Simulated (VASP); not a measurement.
# NbW (Fm-3m) in VASP: a series of runs, part 2 of 2

VASP 6.6.1. The steps go on from the part before.

### 3 Single point, PBE

This run uses another cell than the first one, of 19.23 Å³/atom.

Input file INCAR:

```
SYSTEM = NbW
PREC     = Accurate       ! precision mode
ENCUT    = 500            ! plane-wave cutoff, eV
EDIFF    = 1E-6           ! SCF threshold, eV
ISMEAR   = -1             ! smearing method
SIGMA    = 0.05           ! smearing width, eV
LREAL    = .False.        ! projectors in reciprocal space
LASPH    = .True.         ! aspherical terms in the spheres
NELM     = 120            ! most SCF steps
ALGO     = Normal         ! electronic algorithm
ISIF     = 2              ! what is computed and relaxed
LWAVE    = .False.        ! write WAVECAR
LCHARG   = .False.        ! write CHGCAR
GGA      = PE             ! functional
NBANDS   = 20             ! bands
GGA_COMPAT= .False.
```

Input file KPOINTS:

```
regular mesh
0
Gamma
  9 9 9
  0 0 0
```

Input file POSCAR:

```
NbW
1.0
    0.0000000000      2.6793400000      2.6793400000
    2.6793400000      0.0000000000      2.6793400000
    2.6793400000      2.6793400000      0.0000000000
Nb W
1 1
Direct
    0.0000000000      0.0000000000      0.0000000000
    0.5000000000      0.5000000000      0.5000000000
```

Potentials or basis: VASP PAW PBE potentials, release 64 (Nb_sv, W_sv).

Run with:

```
cat potpaw_PBE.64/Nb_sv/POTCAR potpaw_PBE.64/W_sv/POTCAR > POTCAR
mpirun -np 1 vasp_std > vasp.out
```

OUTCAR:

```text
SYSTEM = NbW
   PREC = Accurate
   ENCUT = 500
   EDIFF = 1E-6
   ISMEAR = -1
   LREAL = .False.
   LASPH = .True.
   NELM = 120
   ISIF = 2
   GGA = PE

 ion  position               nearest neighbor table
   1  0.000  0.000  0.000-   2 2.68   2 2.68   2 2.68   2 2.68   2 2.68   2 2.68
   2  0.500  0.500  0.500-   1 2.68   1 2.68   1 2.68   1 2.68   1 2.68   1 2.68

  LATTYP: Found a face centered cubic cell.
 ALAT       =     5.3586800000

  Lattice vectors:

 A1 = (   0.0000000000,   2.6793400000,   2.6793400000)
 A2 = (   2.6793400000,   0.0000000000,   2.6793400000)
 A3 = (   2.6793400000,   2.6793400000,   0.0000000000)

Analysis of symmetry for initial positions (statically):
=====================================================================
 Subroutine PRICEL returns:
 Original cell was already a primitive cell.

 Routine SETGRP: Setting up the symmetry group for a
 face centered cubic supercell.

 Subroutine GETGRP returns: Found 48 space group operations
 (whereof 48 operations were pure point group operations)
 out of a pool of 48 trial point group operations.

[... 156 lines left out ...]
  ---------------------------------------------------
  free energy    TOTEN  =       -20.81813011 eV

  energy without entropy =      -20.80866128  energy(sigma->0) =      -20.81339569

 E-fermi :   9.4626     XC(G=0): -12.2410

 val. band max:        9.4593167316   @ k =   0.4444   0.4444   0.0000
 cond. band min:       9.5163030640   @ k =  -0.4444   0.2222   0.1111
 fundamental gap:      0.0569863324
 Fermi energy:         9.4626455193

 k-point     1 :       0.0000    0.0000    0.0000
  band No.  band energies     occupation
      1     -64.1906      2.00000
      2     -45.0926      2.00000
      3     -28.4418      2.00000
      4     -28.4418      2.00000
      5     -28.4418      2.00000
      6     -21.1231      2.00000
[... 541 lines left out ...]
     19      15.2651      0.00000
     20      15.2651      0.00000

 [... further k-points ...]

------------------------ aborting loop because EDIFF is reached ----------------------------------------

  FORCE on cell =-STRESS in cart. coord.  units (eV):
  Direction    XX          YY          ZZ          XY          YZ          ZX
  --------------------------------------------------------------------------------------
  -------------------------------------------------------------------------------------
  Total        0.0008657      0.0008657      0.0008657     -0.0000000     -0.0000000      0.0000000
  in kB        0.0360554      0.0360554      0.0360554     -0.0000000     -0.0000000      0.0000000
  external PRESSURE =       0.0360554 kB  Pullay stress =       0.0000000 kB

 VOLUME and BASIS-vectors are now :
 -----------------------------------------------------------------------------
  energy-cutoff  :      500.00
  volume of cell :       38.47
      direct lattice vectors                 reciprocal lattice vectors
     0.000000000  2.679340000  2.679340000    -0.186613121  0.186613121  0.186613121
     2.679340000  0.000000000  2.679340000     0.186613121 -0.186613121  0.186613121
     2.679340000  2.679340000  0.000000000     0.186613121  0.186613121 -0.186613121

 POSITION                                       TOTAL-FORCE (eV/Angst)
 -----------------------------------------------------------------------------------
      0.00000      0.00000      0.00000         0.000000     -0.000000      0.000000
      2.67934      2.67934      2.67934        -0.000000      0.000000     -0.000000
 -----------------------------------------------------------------------------------
    total drift:                                0.000000      0.000000      0.000000

  FREE ENERGIE OF THE ION-ELECTRON SYSTEM (eV)
  ---------------------------------------------------
  free  energy   TOTEN  =       -20.8181301078 eV

  energy  without entropy=      -20.8086612803  energy(sigma->0) =      -20.81339569
```

It took 17 s on 1 thread of Intel Xeon 8481C, shared host; peak memory 0.17 GiB.

What came out:

| Quantity | Value |
| --- | --- |
| Free energy | -20.8181 eV |
| Pressure | 0.0 GPa |
| Band gap on the k mesh | zero (an odd number of electrons rules out a gap without spin polarisation) |

Levels at points of the mesh, in eV from the Fermi level:
```tsv
k point	band 10	band 11	band 12	band 13	band 14	band 15	band 16	band 17	band 18	band 19
(0.00, 0.00, 0.00)	-3.43	-3.43	-3.05	-3.05	-3.05	4.97	4.97	4.97	7.49	7.59
```

Caveat: spin-orbit coupling is left out, which moves the levels of the heavy elements.

### 4 Single point, PBEsol

This run uses another cell than the first one, of 16.98 Å³/atom.

Input file INCAR:

```
ALGO = Normal ; EDIFF = 1E-6
ENCUT = 500 ; GGA = PS
GGA_COMPAT = F ; ISIF = 2
ISMEAR = -1 ; LASPH = T
LCHARG = T ; LELF = T
LREAL = F ; LVHAR = T
LWAVE = F ; NBANDS = 20
NELM = 120 ; PREC = Accurate
SIGMA = 0.05
```

Input file KPOINTS:

```
k-points
0
Gamma
  9 9 9
```

Input file POSCAR:

```
NbW
1.0
    0.0000000000      2.5701653941      2.5701653941
    2.5701653941      0.0000000000      2.5701653941
    2.5701653941      2.5701653941      0.0000000000
Nb W
1 1
Direct
    0.0000000000      0.0000000000      0.0000000000
    0.5000000000      0.5000000000      0.5000000000
```

Run with:

```
cat potpaw_PBE.64/Nb_sv/POTCAR potpaw_PBE.64/W_sv/POTCAR > POTCAR
mpirun -np 1 vasp_std > vasp.out
```

Run time: 24 s. Hardware: 1 thread of Intel Xeon 8481C, shared host; peak memory 0.17 GiB.

It converged, with:

```
Free energy            : -22.1178 eV
Pressure               : 20.3 GPa
Band gap on the k mesh : zero (an odd number of electrons rules out a gap without spin polarisation)
```

Levels at points of the mesh, in eV from the Fermi level:
```
           k point  band 12  band 13  band 14  band 15  band 16  band 17
(0.00, 0.00, 0.00)    -3.66    -3.66    -3.66     5.89     5.89     5.89
```

Caveat: the cell stands under pressure; the PAW data sets were made with another functional, which shifts forces and pressure a little; spin-orbit coupling is left out, which moves the levels of the heavy elements.

### 5 Single point, PBEsol

This run uses another cell than the first one, of 18.57 Å³/atom.

Input file INCAR:

```
SYSTEM = NbW
PREC = Accurate
ENCUT = 500
EDIFF = 1E-6
ISMEAR = -1
SIGMA = 0.05
LREAL = .False.
LASPH = .True.
NELM = 120
ALGO = Normal
ISIF = 2
LWAVE = .False.
LCHARG = .False.
GGA = PS
NBANDS = 20
GGA_COMPAT = .False.
```

Input file KPOINTS:

```
Automatic mesh
0
Gamma
  9 9 9
  0 0 0
```

Input file POSCAR:

```
NbW
1.0
    0.0000000000      2.6479436627      2.6479436627
    2.6479436627      0.0000000000      2.6479436627
    2.6479436627      2.6479436627      0.0000000000
Nb W
1 1
Direct
    0.0000000000      0.0000000000      0.0000000000
    0.5000000000      0.5000000000      0.5000000000
```

Run with:

```
cat potpaw_PBE.64/Nb_sv/POTCAR potpaw_PBE.64/W_sv/POTCAR > POTCAR
mpirun -np 1 vasp_std > vasp.out
```

Wall time 23 s (1 thread of Intel Xeon 8481C, shared host); peak memory 0.17 GiB.

It converged, with:

```
Free energy            : -22.3099 eV
Pressure               : 0.1 GPa
Band gap on the k mesh : zero (an odd number of electrons rules out a gap without spin polarisation)
```

Levels at points of the mesh, in eV from the Fermi level:
| k point | band 11 | band 12 | band 13 | band 14 | band 15 | band 16 | band 17 | band 18 |
| --- | --- | --- | --- | --- | --- | --- | --- | --- |
| (0.00, 0.00, 0.00) | -3.57 | -3.22 | -3.22 | -3.22 | 5.23 | 5.23 | 5.23 | 7.45 |

Caveat: the PAW data sets were made with another functional, which shifts forces and pressure a little; spin-orbit coupling is left out, which moves the levels of the heavy elements.

### 6 Overview

```csv
level,cell,gap on the mesh (eV),pressure (GPa)
PBE,"a = 3.863 Å, angles 60.0°, 2 atoms",none,-8.8
PBE,"a = 3.789 Å, angles 60.0°, 2 atoms",none,0.0
PBEsol,"a = 3.635 Å, angles 60.0°, 2 atoms",none,20.3
PBEsol,"a = 3.745 Å, angles 60.0°, 2 atoms",none,0.1
```

Alike in all rows: task single point; potentials or basis VASP PAW PBE potentials, release 64 (Nb_sv, W_sv); no spin polarisation; k mesh 9 × 9 × 9; cutoff (eV) 500; smearing fermi-dirac 0.05 eV.

Caveats: spin-orbit coupling is left out, which moves the levels of the heavy elements; the PAW data sets were made with another functional, which shifts forces and pressure a little (at least some runs); the cell stands under tension (at least some runs); the cell stands under pressure (at least some runs).

Absolute energies hang on the potentials; compare differences alone.

The gap in the log of VASP goes by the Fermi energy; the results here count the filled bands.